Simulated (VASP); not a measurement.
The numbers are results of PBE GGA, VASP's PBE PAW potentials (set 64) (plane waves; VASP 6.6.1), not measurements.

A VASP calculation is set up with these files.

POSCAR:
```
HgS
1
    0.0000000000     2.8665000000     2.8665000000
    2.8665000000     0.0000000000     2.8665000000
    2.8665000000     2.8665000000     0.0000000000
Hg S
1 1
Direct
  0.0000000000   0.0000000000   0.0000000000
  0.2500000000   0.2500000000   0.2500000000
```

File KPOINTS:
```
Automatic mesh
0
G
5 5 5
```

**INCAR**
```
# general
SYSTEM =HgS
PREC   =Accurate
ENCUT  =300
LREAL  =.FALSE.
LASPH  =.TRUE.

# electronic loop
EDIFF  =1E-6
NELM   =100
ALGO   =Normal
LMAXMIX=6

# smearing
ISMEAR =-1
SIGMA  =0.01

# functional
GGA    =PE

# ions
ISIF   =2

# output
LWAVE  =.FALSE.
LCHARG =.FALSE.
```

POTCAR, in this order: Hg S (PBE.64 set). Program: vasp_std.

The resulting files:

OSZICAR:
```
       N       E                     dE             d eps       ncg     rms          rms(c)
DAV:   1     0.774756853594E+02    0.77476E+02   -0.67060E+03   268   0.796E+02
DAV:   2    -0.220365013464E+01   -0.79679E+02   -0.76441E+02   320   0.237E+02
DAV:   3    -0.479178760239E+01   -0.25881E+01   -0.25819E+01   305   0.437E+01
DAV:   4    -0.480957950946E+01   -0.17792E-01   -0.17789E-01   300   0.365E+00
DAV:   5    -0.480981936265E+01   -0.23985E-03   -0.23985E-03   305   0.416E-01    0.130E+01
DAV:   6    -0.436144073772E+01    0.44838E+00   -0.92085E-01   380   0.150E+01    0.955E+00
DAV:   7    -0.434871153034E+01    0.12729E-01   -0.22028E-01   275   0.390E+00    0.382E+00
DAV:   8    -0.434603522346E+01    0.26763E-02   -0.27713E-02   275   0.250E+00    0.364E-01
DAV:   9    -0.434571255055E+01    0.32267E-03   -0.36505E-03   280   0.105E+00    0.141E-01
DAV:  10    -0.434570742393E+01    0.51266E-05   -0.26477E-04   285   0.248E-01    0.553E-02
DAV:  11    -0.434572033296E+01   -0.12909E-04   -0.37321E-05   270   0.613E-02    0.340E-02
DAV:  12    -0.434572928623E+01   -0.89533E-05   -0.17412E-05   275   0.459E-02    0.151E-02
DAV:  13    -0.434572943112E+01   -0.14489E-06   -0.75584E-06   275   0.394E-02
   1 F= -.43457294E+01 E0= -.43455767E+01  d E =-.305527E-03
```

File OUTCAR:
```
------------------------ aborting loop because EDIFF is reached ----------------------------------------
  FORCE on cell =-STRESS in cart. coord.  units (eV):
  Direction    XX          YY          ZZ          XY          YZ          ZX
  --------------------------------------------------------------------------------------
  Total        2.7210158      2.7210158      2.7210158      0.0000000      0.0000000      0.0000000
  in kB       92.5456081     92.5456081     92.5456081      0.0000000      0.0000000      0.0000000
  external PRESSURE =      92.5456081 kB  Pullay stress =       0.0000000 kB
  volume of cell :       47.11
      direct lattice vectors                 reciprocal lattice vectors
     0.000000000  2.866500000  2.866500000    -0.174428746  0.174428746  0.174428746
     2.866500000  0.000000000  2.866500000     0.174428746 -0.174428746  0.174428746
     2.866500000  2.866500000  0.000000000     0.174428746  0.174428746 -0.174428746
  FREE ENERGIE OF THE ION-ELECTRON SYSTEM (eV)
  ---------------------------------------------------
  free  energy   TOTEN  =        -4.3457294311 eV

  energy  without entropy=       -4.3454239043  energy(sigma->0) =       -4.34557667
```
(Selected blocks of OUTCAR.)

The structure is a typed HgS crystal (F-43m). The cell was not relaxed at this level, and its volume differs by -5.9 % from the start's. The k-mesh is coarse (spacing up to 0.38 per Å, 2π included), so the numbers may not be converged in it.
